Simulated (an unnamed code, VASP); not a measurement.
**Cross-check of TiTe2 between VASP and the unnamed code**

Wanted: the spread between two codes on one cell, functional and k mesh. Of the first pair: The structure shown is the end of the unnamed-code relaxation below.

Calculated with the unnamed code; plane waves, with VASP 6.6.1 beside it; PBE.

## Step 1: The starting structure

The cell holds 3 atoms: 1 Ti and 2 Te. Cell: a = 3.935 Å, b = 3.935 Å, c = 31.000 Å, α = 90.0°, β = 90.0°, γ = 120.0°. Vacuum lies along c.

## Step 2: unnamed code: relaxation, PBE

The unnamed code runs on its PAW soft_1 files.

This run makes the geometry at which the two programs are then compared.

Contents of input.yaml:

```yaml
crystal:
  lattice:
    - [3.9352620155, 0.0, 0.0]
    - [-1.9676310077, 3.408036876, 0.0]
    - [0.0, 0.0, 31.0]
  atoms:
    - { symbol: Ti, position: [0.3333333333, 0.6666666667, 0.3225806452] }
    - { symbol: Te, position: [0.6666666667, 0.3333333333, 0.378893475] }
    - { symbol: Te, position: [0.6666666667, 0.3333333333, 0.2662678153] }
  periodic: [true, true, false]
kpoints:
  mp_grid: { grid: [12, 12, 1] }
hamiltonian:
  xc: pbe
  pseudopotentials: { kind: paw, paw: { folder: soft_1 } }
scf:
  occupations: { method: gaussian, width: 0.01 }
output:
  forces: true
  stress: true
  eigenvalues: true
relax:
  adjacent_minimum: "off"
  f_tol: 0.001
  max_steps: 60
```

Command:

```bash
$ dft run input.yaml --threads 4 --pin off --max-ram 16384MiB --backend cpu --events-out ev --progress --plain --runs-dir out
```

Numbers of over 12 decimals in the logs are rounded to 6 here.

Log:

```text
Warning: output.stress: scf.convergence.dr2_threshold = 1e-9 eV (the default of a walk held to its f_tol) is looser than the 3e-10 eV advised for a printed stress (1e-10 eV for each atom of the cell: 3). What an SCF threshold leaves in a stress goes as its square root, and in the free energy as the threshold itself, and one threshold admits the most on a small cell: [figures from the program's tests cut] Every solve  [...]
Engine: dft, aarch64-unknown-linux-gnu
Pseudopotentials: kind: paw
Pseudopotential: Ti, paw, valence charge 12, recommended cutoff 420 eV (normal), soft_1/Ti.paw
Pseudopotential: Te, paw, valence charge 16, recommended cutoff 420 eV (normal), soft_1/Te.paw
Functional definition: PBE
  parameter kappa = 0.804
  parameter beta = 0.066725
  exchange = pbe_x(kappa = kappa, mu = beta*pi^2/3)
  correlation = pbe_c(beta = beta)
Crystal: 3 atoms, lattice volume = 415.757 Å³
Basis set: ecut = 420 eV, 8227 PW (Γ), exchange–correlation on 54×54×432 points (8 copies of the dense FFT grid, shifted against one another)
Bands: 27, of which v1, the nominal top of the filled ones, is band 22 counted from 1 (21 counted from 0)
Symmetry: 12 space group operations
Space group: P-6m2 (ITA 187), of the structure as read, at distance tolerance 7.5e-5 Å
k-points: 19 of 144 (time reversal used)
Non-local potential: Ti, projectors of the file, l = 0: 3, l = 1: 2, l = 2: 3, l = 3: 1
Non-local potential: Te, projectors of the file, l = 0: 2, l = 1: 2, l = 2: 2, l = 3: 1
PAW form: soft (Blöchl's): semilocal exchange-correlation on the pseudo side does not see the compensation charge
PAW one-centre angular grid: Ti, 590 points (default); XC on 64 Gauss nodes
PAW one-centre angular grid: Te, 590 points (default); XC on 64 Gauss nodes
Initial density: superposition of atomic densities (neutral atoms: chi_scale 0, normalization atom)
Initial wavefunctions: pseudopotential atomic-orbital guess
Functional: x = pbe(κ = 0.804, μ = 0.219515), c = pbe(β = 0.066725)
iter 1 solved again at ethr=2.49e-3 eV; its pass at ethr=3.10e-3 eV (dr2=1.10e0 eV) is discarded
SCF iter   1: F=—  HF=-16461.604840 eV  |F-HF|=—  |Δ(HF+E_count)|=         —  Δρ=1.59e-2  dr2=1.10e0  ethr=2.49e-3  ⟨swp⟩=1.7  Hψ=4153  notcnv=0
preconditioner: auto → Resta (q_TF=auto, 1.876 Å⁻¹)  ε∞=2.5  [insulator: Δε(μ)=0.450 eV  Ē_g=5.930 eV  σ=0.010 eV  W_gap=1.00  n_scr=36 (ndim 8)  ℏωp=7.3 eV  f_vac=0.748  D(μ)=0.00/eV (n_scr^D=0)  ε∞_Penn≈2.5  vacuum switching on, ρ_ref=2.6e-3 e/Å³]
SCF iter   2: F=—  HF=-16461.534985 eV  |F-HF|=—  |Δ(HF+E_count)|=   6.99e-2  Δρ=1.35e-2  dr2=1.48e0  ethr=2.49e-3  ⟨swp⟩=3.6  Hψ=1013  notcnv=0
SCF iter   3: F=—  HF=-16461.556441 eV  |F-HF|=—  |Δ(HF+E_count)|=   2.15e-2  Δρ=1.34e-2  dr2=1.50e0  ethr=2.49e-3  ⟨swp⟩=3.6  Hψ=910  notcnv=0  defer=15
SCF iter   4: F=—  HF=-16461.416675 eV  |F-HF|=—  |Δ(HF+E_count)|=   1.40e-1  Δρ=2.93e-3  dr2=5.26e-2  ethr=2.49e-3  ⟨swp⟩=2.3  Hψ=649  notcnv=0  defer=18
SCF iter   5: F=—  HF=-16461.418853 eV  |F-HF|=—  |Δ(HF+E_count)|=   2.18e-3  Δρ=1.96e-3  dr2=2.43e-2  ethr=1.19e-4  ⟨swp⟩=3.4  Hψ=1080  notcnv=0  defer=18
SCF iter   6: F=—  HF=-16461.416626 eV  |F-HF|=—  |Δ(HF+E_count)|=   2.23e-3  Δρ=5.40e-4  dr2=1.56e-3  ethr=5.53e-5  ⟨swp⟩=3.0  Hψ=731  notcnv=0  defer=18
SCF iter   7: F=—  HF=-16461.416493 eV  |F-HF|=—  |Δ(HF+E_count)|=   1.33e-4  Δρ=1.63e-4  dr2=2.01e-4  ethr=3.56e-6  ⟨swp⟩=3.0  Hψ=801  notcnv=0  defer=18
SCF iter   8: F=—  HF=-16461.416481 eV  |F-HF|=—  |Δ(HF+E_count)|=   1.19e-5  Δρ=4.34e-5  dr2=1.02e-5  ethr=4.57e-7  ⟨swp⟩=2.9  Hψ=788  notcnv=0  defer=18
SCF iter   9: F=—  HF=-16461.416547 eV  |F-HF|=—  |Δ(HF+E_count)|=   6.60e-5  Δρ=2.01e-5  dr2=2.37e-6  ethr=2.32e-8  ⟨swp⟩=2.5  Hψ=748  notcnv=0  defer=18
iter 10 did not close the SCF: its close was put off until two iterations running show no level that it waits for move by more than its bar (scf_convergence_deferred on its scf_iter line)
[...]
Initial density: handed on by an earlier stage of this run
Initial wavefunctions: those handed on with the density
iter 1 solved again at ethr=1.44e-5 eV; its pass at ethr=3.10e-3 eV (dr2=6.33e-3 eV) is discarded
SCF iter   1: F=—  HF=-16461.415962 eV  |F-HF|=—  |Δ(HF+E_count)|=         —  Δρ=8.93e-4  dr2=6.42e-3  ethr=1.44e-5  ⟨swp⟩=2.9  Hψ=1860  notcnv=0  defer=19
preconditioner: auto → Resta (q_TF=auto, 1.876 Å⁻¹)  ε∞=2.6  [insulator: Δε(μ)=0.375 eV  Ē_g=5.727 eV  σ=0.010 eV  W_gap=1.00  n_scr=36 (ndim 8)  ℏωp=7.3 eV  f_vac=0.755  D(μ)=0.00/eV (n_scr^D=0)  ε∞_Penn≈2.6  vacuum switching on, ρ_ref=2.4e-3 e/Å³]
SCF iter   2: F=—  HF=-16461.418180 eV  |F-HF|=—  |Δ(HF+E_count)|=   2.22e-3  Δρ=1.82e-3  dr2=3.02e-2  ethr=1.44e-5  ⟨swp⟩=3.5  Hψ=973  notcnv=0  defer=19  recentre
SCF iter   3: F=—  HF=-16461.415417 eV  |F-HF|=—  |Δ(HF+E_count)|=   2.76e-3  Δρ=3.22e-4  dr2=5.05e-4  ethr=1.44e-5  ⟨swp⟩=3.8  Hψ=791  notcnv=0  defer=19
SCF iter   4: F=—  HF=-16461.415453 eV  |F-HF|=—  |Δ(HF+E_count)|=   3.65e-5  Δρ=4.03e-5  dr2=9.76e-6  ethr=1.15e-6  ⟨swp⟩=2.7  Hψ=738  notcnv=0  defer=19
SCF iter   5: F=—  HF=-16461.415451 eV  |F-HF|=—  |Δ(HF+E_count)|=   2.58e-6  Δρ=1.75e-5  dr2=1.65e-6  ethr=2.22e-8  ⟨swp⟩=3.6  Hψ=1056  notcnv=0  defer=19
iter 6 did not close the SCF: its close was put off until two iterations running show no level that it waits for move by more than its bar (scf_convergence_deferred on its scf_iter line)
SCF iter   6: F=-16461.415450 eV  HF=-16461.415451 eV  |F-HF|=1.57e-7  |Δ(HF+E_count)|=   1.33e-7  Δρ=6.05e-6  dr2=2.46e-7  ethr=1.18e-9  ⟨swp⟩=14.0  Hψ=2772  notcnv=0
iter 7 did not close the SCF: its close was put off until two iterations running show no level that it waits for move by more than its bar (scf_convergence_deferred on its scf_iter line)
SCF iter   7: F=-16461.415451 eV  HF=-16461.415451 eV  |F-HF|=2.45e-9  |Δ(HF+E_count)|=   5.11e-9  Δρ=1.15e-6  dr2=1.01e-8  ethr=5.60e-10  ⟨swp⟩=3.4  Hψ=1794  notcnv=0
SCF iter   8: F=-16461.415451 eV  HF=-16461.415451 eV  |F-HF|=5.28e-10  |Δ(HF+E_count)|=   3.61e-9  Δρ=2.25e-7  dr2=2.87e-10  ethr=2.31e-11  ⟨swp⟩=2.5  Hψ=1694  notcnv=0
SCF 2 converged in 8 iterations: F = -16461.415451 eV  dr2 = 2.87e-10
relax step   2: F+E_penalty+E_count = -16461.41545053 eV  Δ(F+E_penalty+E_count) = +1.096e-3 eV  max|allowed force component| = 1.401e-1 eV/Å  Δτ_max = 0.0235 Å  (8 SCF iters, dr2 threshold 5.19e-7 eV, rejected (line search))
[...]
relax step   3: F+E_penalty+E_count = -16461.41740735 eV  Δ(F+E_penalty+E_count) = -8.606e-4 eV  max|allowed force component| = 1.894e-3 eV/Å  Δτ_max = 0.0092 Å  (7 SCF iters, dr2 threshold 1.00e-7 eV, accepted)
[...]
relax step   4: F+E_penalty+E_count = -16461.41740736 eV  Δ(F+E_penalty+E_count) = -4.460e-9 eV  max|allowed force component| = 1.906e-3 eV/Å  Δτ_max = 0.0000 Å  (4 SCF iters, accepted)
[...]
relax step   5: F+E_penalty+E_count = -16461.41740773 eV  Δ(F+E_penalty+E_count) = -3.737e-7 eV  max|allowed force component| = 2.136e-5 eV/Å  Δτ_max = 0.0002 Å  (5 SCF iters, accepted)
SCF converged after 5 iterations
Free energy (F): -16461.417408 eV
Harris-Foulkes:  -16461.417408 eV  (|F-HF|=1.02e-10)
Internal energy: -16461.417408 eV  (E = F + TS)
E sigma→0 (E₀):  -16461.417408 eV
Fermi energy:    -5.385301 eV
--- Per-component energies (eV) ---
  E_band       = -1336.532976
  E_kinetic    = 620.616563
  E_local      = -82045.159299  (includes V_loc(G=0)·N_el)
  E_nonlocal   = 193.010338
  E_hartree    = 40604.084276
  E_xc         = -358.805708
  E_vxc        = -346.215231  (∫ρ·V_xc dr)
  E_paw        = -10385.398737  (= ΣΔE_a)
  E_vpaw       = -966.955328  (= ΣTr[D̂ρ^β])
  E_aug_tail   = 0.000107  (compensation charges beyond the density's cutoff)
  E_ewald      = 34910.235053
  E_smearing   = -0.000000  (= −TS)
  E_closure    = 0.000000  (closes the sum)
  Σ components = -16461.417408   (vs F -16461.417408, Δ=0.00e0)
--- Forces (eV/Å), atoms counted from 1 ---
  atom   1  Ti     0.00000000     0.00000000     0.00000000
  atom   2  Te     0.00000000    -0.00000000     0.00002136
  atom   3  Te     0.00000000    -0.00000000    -0.00002136
  max |Σ_I F_I| component: 6.25e-17 eV/Å
--- 2D stress c σ (N/m, compression-positive) ---
       -3.068248       0.000000       0.000000
        0.000000      -3.068248       0.000000
        0.000000       0.000000       0.000000
  P = ½ c Tr σ = -3.0682 N/m
--- Band table (eV; the first three rows and the last of 19) ---
  k-point 0: bands = [... 18 lower, -6.4849, -5.9042, -5.7058, -5.7058, -4.4553, -3.0437, -3.0437, -2.9112, ... 1 higher]
  k-point 1: bands = [... 18 lower, -6.4615, -6.0922, -5.8005, -5.6424, -4.5097, -3.2563, -3.1471, -3.0317, ... 1 higher]
  k-point 2: bands = [... 18 lower, -6.5161, -6.3978, -6.0325, -5.6646, -4.6876, -3.4810, -3.4618, -3.3183, ... 1 higher]
  k-point 18: bands = [... 18 lower, -8.2506, -7.7937, -7.4835, -5.9013, -4.7915, -4.2398, -3.5214, -3.1578, ... 1 higher]
--- Relaxed structure (5 steps of the walk, 4 accepted, 0 SCFs on fresh bases) ---
  F+E_penalty+E_count = -16461.41740773 eV   max|allowed force component| = 2.136e-5 eV/Å
  cell:  # Å, volume = 415.7571 Å³
    - [3.935262, -2.886744090059317e-11, 0.0]
    - [-1.967631, 3.408037, 0.0]
    - [0.0, 0.0, 31.0]
  atoms:
    - { symbol: Ti, position: [0.333333, 0.666667, 0.322581] }
    - { symbol: Te, position: [0.666667, 0.333333, 0.378590] }
    - { symbol: Te, position: [0.666667, 0.333333, 0.266572] }
```

Wall time 27 s (4 threads of Arm Neoverse V1, shared host); peak memory 0.75 GiB.

## Step 3: VASP: single point, PBE, relaxed atoms in a fixed cell, pair 1

The same cell, functional, mesh and smearing now go to VASP, with its own data sets.

Lines of VASP's logs that name or quote its potential files are left out.

Contents of INCAR:

```
SYSTEM = TiTe2
PREC = Accurate
ENCUT = 400
EDIFF = 1E-06
NELM = 120
ISMEAR = 0
SIGMA = 0.01
LREAL = .FALSE.
ALGO = Normal
GGA = PE
NBANDS = 18
LASPH = .TRUE.
LORBIT = 11
LWAVE = .FALSE.
LCHARG = .FALSE.
ISIF = 2
LDIPOL = .TRUE.
IDIPOL = 3
DIPOL = 0.5 0.5 0.323
LVHAR = .TRUE.
GGA_COMPAT = .FALSE.
EFERMI = MIDGAP
NELMDL = -8
KPAR = 2
```

Contents of POSCAR:

```
TiTe2
1.0
    3.9352620155      0.0000000000      0.0000000000
   -1.9676310077      3.4080368760      0.0000000000
    0.0000000000      0.0000000000     31.0000000000
Ti Te
1 2
Direct
    0.3333333333      0.6666666667      0.3225806452
    0.6666666666      0.3333333334      0.3785897359
    0.6666666666      0.3333333334      0.2665715544
```

Contents of KPOINTS:

```
Automatic mesh
0
Gamma
12 12 1
0 0 0
```

Potentials, in the order of the species: Ti_sv and Te (PBE family, release 64).

Command:

```bash
$ mpirun -np 2 vasp_std
```

Log:

```text
[banner, memory and clock lines left out]
running    2 mpi-ranks, on    1 nodes
 distrk:  each k-point on    1 cores,    2 groups
 distr:  one band on    1 cores,    1 groups

 POSCAR found type information on POSCAR TiTe
 POSCAR found :  2 types and       3 ions
 LDA part: xc-table for (Slater+PW92), standard interpolation
 POSCAR, INCAR and KPOINTS ok, starting setup
 FFT: planning ... GRIDC
 FFT: planning ... GRID_SOFT
 FFT: planning ... GRID
 WAVECAR not read
 entering main loop
       N       E                     dE             d eps       ncg     rms          rms(c)
DAV:   1     0.134101103828E+03    0.13410E+03   -0.89570E+03   844   0.781E+02
DAV:   2     0.185810894410E+00   -0.13392E+03   -0.13210E+03   922   0.205E+02
DAV:   3    -0.175066714291E+02   -0.17692E+02   -0.17636E+02  1280   0.661E+01
DAV:   4    -0.184539698974E+02   -0.94730E+00   -0.94259E+00   958   0.151E+01
DAV:   5    -0.185528177801E+02   -0.98848E-01   -0.98764E-01  1068   0.378E+00
DAV:   6    -0.185536048997E+02   -0.78712E-03   -0.78707E-03   936   0.440E-01
DAV:   7    -0.185536263248E+02   -0.21425E-04   -0.21425E-04  1086   0.648E-02
DAV:   8    -0.185536265341E+02   -0.20923E-06   -0.20923E-06   918   0.683E-03    0.116E+01
DAV:   9    -0.199151579166E+02   -0.13615E+01   -0.58406E+01   862   0.410E+01    0.207E+01
DAV:  10    -0.164320105981E+02    0.34831E+01   -0.64498E+01   938   0.429E+01    0.730E+00
DAV:  12    -0.157778258105E+02    0.22218E+00   -0.22710E+00   980   0.961E+00    0.223E+00
DAV:  13    -0.157769522687E+02    0.87354E-03   -0.68767E-01   766   0.608E+00    0.136E+00
DAV:  14    -0.157493093621E+02    0.27643E-01   -0.13600E-01   734   0.268E+00    0.346E-01
DAV:  15    -0.157502380154E+02   -0.92865E-03   -0.39429E-03   872   0.437E-01    0.237E-01
[...]
DAV:  21    -0.157504656076E+02   -0.73357E-04   -0.37595E-05   760   0.367E-02    0.211E-02
DAV:  22    -0.157504763875E+02   -0.10780E-04   -0.23401E-06   702   0.132E-02    0.152E-02
DAV:  23    -0.157505073917E+02   -0.31004E-04   -0.95753E-06   850   0.195E-02    0.197E-03
DAV:  24    -0.157505140326E+02   -0.66410E-05   -0.43726E-07   582   0.434E-03    0.327E-03
DAV:  25    -0.157505179963E+02   -0.39637E-05   -0.13340E-07   472   0.232E-03    0.246E-03
DAV:  26    -0.157505198915E+02   -0.18952E-05   -0.43048E-08   412   0.949E-04    0.126E-03
DAV:  27    -0.157505219661E+02   -0.20746E-05   -0.37388E-08   442   0.623E-04    0.355E-04
DAV:  28    -0.157505225072E+02   -0.54110E-06   -0.23809E-08   436   0.501E-04
   1 F= -.15750523E+02 E0= -.15750523E+02  d E =0.000000E+00
```

OUTCAR, selected parts (step 3):

```text
ion  position               nearest neighbor table
   1  0.333  0.667  0.323-   2 2.86   2 2.86   2 2.86   3 2.86   3 2.86   3 2.86
   2  0.667  0.333  0.379-   1 2.86   1 2.86   1 2.86   3 3.47
   3  0.667  0.333  0.267-   1 2.86   1 2.86   1 2.86   2 3.47

  LATTYP: Found a hexagonal cell.
 ALAT       =     3.9352620155
 C/A-ratio  =     7.8774932591

 Subroutine GETGRP returns: Found 12 space group operations
 (whereof  6 operations were pure point group operations)

The static configuration has the point symmetry C_3v.
 The point group associated with its full space group is D_3h.

 Found     19 irreducible k-points:

   k-points           NKPTS =     19   k-points in BZ     NKDIM =     19   number of bands    NBANDS=     18

   dimension x,y,z NGX =    28 NGY =   28 NGZ =  210
   dimension x,y,z NGXF=    56 NGYF=   56 NGZF=  420

   ENCUT  =  400.0 eV  29.40 Ry    5.42 a.u.   6.42  6.42 50.55*2*pi/ulx,y,z

   NELECT =      24.0000    total number of electrons

 k-points in reciprocal lattice and weights: Automatic mesh
   0.00000000  0.00000000  0.00000000       0.007
   0.08333333  0.00000000  0.00000000       0.042
   0.16666667  0.00000000  0.00000000       0.042
   0.25000000  0.00000000  0.00000000       0.042
   0.33333333  0.00000000  0.00000000       0.042
   0.41666667  0.00000000  0.00000000       0.042
   0.50000000  0.00000000  0.00000000       0.021
   0.08333333  0.08333333  0.00000000       0.042
   0.16666667  0.08333333  0.00000000       0.083
[...]
0.33333333  0.25000000  0.00000000       0.083
   0.33333333  0.33333333  0.00000000       0.014

 dipolmoment           0.000000      0.000000      0.000004 electrons x Angstroem

 average (electrostatic) potential at core
       1 -84.5932       2 -96.7367       3 -96.7367

 E-fermi :  -3.0775

 k-point     1 :       0.0000    0.0000    0.0000
  band No.  band energies     occupation
    ...
      8      -4.1844      2.00000
      9      -4.1844      2.00000
     10      -3.5934      2.00000
     11      -3.4009      2.00000
     12      -3.4009      2.00000
     13      -2.1462      0.00000
     14      -0.7372      0.00000
     15      -0.7372      0.00000
     16      -0.6055      0.00000
     17      -0.6055      0.00000
    ...

 k-point     2 :       0.0833    0.0000    0.0000
  band No.  band energies     occupation
    ...
      8      -4.4064      2.00000
      9      -4.1610      2.00000
     10      -3.7851      2.00000
     11      -3.4955      2.00000
     12      -3.3326      2.00000
     13      -2.2010      0.00000
     14      -0.9507      0.00000
     15      -0.8425      0.00000
     16      -0.7266      0.00000
     17      -0.6715      0.00000
    ...

 k-point     3 :       0.1667    0.0000    0.0000
  band No.  band energies     occupation
    ...
      8      -4.9880      2.00000
      9      -4.2106      2.00000
     10      -4.0968      2.00000
     11      -3.7274      2.00000
     12      -3.3510      2.00000
     13      -2.3807      0.00000
     14      -1.1776      0.00000
     15      -1.1583      0.00000
     16      -1.0146      0.00000
     17      -0.5212      0.00000
    ...

  Total       -2.6197272     -2.6197272     -0.0148737     -0.0000000      0.0000000      0.0000000
  in kB      -10.0954811    -10.0954811     -0.0573180     -0.0000000      0.0000000      0.0000000
  external PRESSURE =      -6.7494267 kB  Pullay stress =       0.0000000 kB

  energy-cutoff  :      400.00
  volume of cell :      415.76
      direct lattice vectors                 reciprocal lattice vectors
     3.935262016  0.000000000  0.000000000     0.254112686  0.146712028  0.000000000
    -1.967631008  3.408036876  0.000000000     0.000000000  0.293424055  0.000000000
     0.000000000  0.000000000 31.000000000     0.000000000  0.000000000  0.032258065

 POSITION                                       TOTAL-FORCE (eV/Angst)
 -----------------------------------------------------------------------------------
     -0.00000      2.27202     10.00000        -0.000000      0.000000      0.000000
      1.96763      1.13601     11.73628         0.000000     -0.000000      0.016440
      1.96763      1.13601      8.26372         0.000000     -0.000000     -0.016440
 -----------------------------------------------------------------------------------
    total drift:                                0.000000     -0.000000      0.000052

  FREE ENERGIE OF THE ION-ELECTRON SYSTEM (eV)
  ---------------------------------------------------
  free  energy   TOTEN  =       -15.7505225072 eV

  energy  without entropy=      -15.7505225072  energy(sigma->0) =      -15.75052251

 vacuum level on the upper side and lower side of the slab         2.313         2.313

 total charge
# of ion       s       p       d       tot
------------------------------------------
    1        2.154   6.093   1.819  10.066
    2        1.380   1.986   0.027   3.393
    3        1.380   1.986   0.027   3.393
--------------------------------------------------
tot          4.914  10.065   1.872  16.851

[... 3 further parts left out ...]
```

This run has no spin polarisation, so a moment on Ti, if there is one, isn't seen.

## Step 4: Comparison

Known differences besides the potentials themselves: the unnamed code cuts the interaction across the vacuum, VASP repeats the sheet with a dipole correction (LDIPOL); the data sets hold 44 valence electrons in the unnamed code (on its PAW soft_1 files) and 24 in VASP; the cutoff is 420 eV in the unnamed code and 400 eV in VASP. Total energies have different zeros and are not compared.

The two programs side by side:

| quantity | unnamed code | VASP | difference |
| --- | --- | --- | --- |
| gap on the k mesh (eV) | 0.419 | 0.411 | +0.008 |

The largest component of a force difference here is 16 meV/Å. A gap on the mesh is an upper bound, since the band edges may lie between its points. Where the cell holds vacuum, a pressure given here is an average over it and none of the material.

(Continued in part 2 of 2.)

[Lines on the potential files, build, host, timing and source positions are cut from VASP's logs without a mark.]

[Logs are printed without paths, hosts, clocks, repeated set-up lines and the standing remarks that a program may print on its own settings, such as how far it seeks lower states.]

[Hosts, paths, dates, database ids (printed as entryN), source tags and the programs' standing remarks are cut or masked in the printed files.]

[VASP runs that did not converge can be left out without a line of their own.]
